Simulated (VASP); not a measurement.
VASP ran on this input.

**INCAR**
```
SYSTEM = EuS
PREC = Accurate
ENCUT = 400
EDIFF = 1E-6
NELM = 100
ALGO = Normal
LREAL = .FALSE.
LASPH = .TRUE.
ISMEAR = 0
SIGMA = 0.05
GGA = PE
LMAXMIX = 6
LWAVE = .FALSE.
LCHARG = .FALSE.
ISIF = 2
NBANDS = 6
```

File KPOINTS:
```
Automatic mesh
0
Gamma
6 6 6
0 0 0
```

POSCAR:
```
EuS
1
    0.0000000000     3.0447000000     3.0447000000
    3.0447000000     0.0000000000     3.0447000000
    3.0447000000     3.0447000000     0.0000000000
Eu S
1 1
Direct
  0.0000000000   0.0000000000   0.0000000000
  0.5000000000   0.5000000000   0.5000000000
```

POTCAR, in this order: Eu_2 S (PBE.64 set). Program: vasp_std.

The run wrote:

standard output:
```
 POSCAR found type information on POSCAR EuS
 POSCAR found :  2 types and       2 ions
 Reading from existing POTCAR
 Reading from existing POTCAR
 LDA part: xc-table for (Slater+PW92), standard interpolation

 -----------------------------------------------------------------------------
|                                                                             |
|     EEEEEEE  RRRRRR   RRRRRR   OOOOOOO  RRRRRR      ###     ###     ###     |
|     E        R     R  R     R  O     O  R     R     ###     ###     ###     |
|     E        R     R  R     R  O     O  R     R     ###     ###     ###     |
|     EEEEE    RRRRRR   RRRRRR   O     O  RRRRRR       #       #       #      |
|     E        R   R    R   R    O     O  R   R                               |
|     E        R    R   R    R   O     O  R    R      ###     ###     ###     |
|     EEEEEEE  R     R  R     R  OOOOOOO  R     R     ###     ###     ###     |
|                                                                             |
|     The number of bands is not sufficient to hold all electrons. I am       |
|     sorry, but this calculation does not make sense. If you want to         |
|     calculate only selected states, you need to set either EFERMI or        |
|     EREF. EREF specifies around which energy states are supposed to be      |
|     calculated.                                                             |
|     I found NBANDS = 6, NELECT = 14.                                        |
|                                                                             |
|       ---->  I REFUSE TO CONTINUE WITH THIS SICK JOB ... BYE!!! <----       |
|                                                                             |
 -----------------------------------------------------------------------------
```

Problem. Read the log: what went wrong, and how is it fixed?

Solution. The cause: NBANDS is too small to hold all electrons. VASP stops with an error: The number of bands is not sufficient to hold all electrons. I am sorry, but this calculation does not make sense. If you want to calculate only selected states, you need to set either EFERMI or EREF. EREF specifies around which energy states are supposed to be calculated. I found NBANDS = 6, NELECT = 14. ----> I REFUSE TO CONTINUE WITH THIS SICK JOB ... BYE!!! <---- To mend it, remove NBANDS.

The mended run (PBE GGA, plane waves, VASP's PBE PAW potentials (set 64)) converges, and its OSZICAR ends with
```
   1 F= -.10541433E+02 E0= -.10541433E+02  d E =-.212643E-13
```

The compound is EuS in the rock salt structure. The cell was not relaxed at this level. The 4f electrons are frozen in the core of the lanthanide potential, so 4f levels, which can set the real gap, and their magnetism are missing.
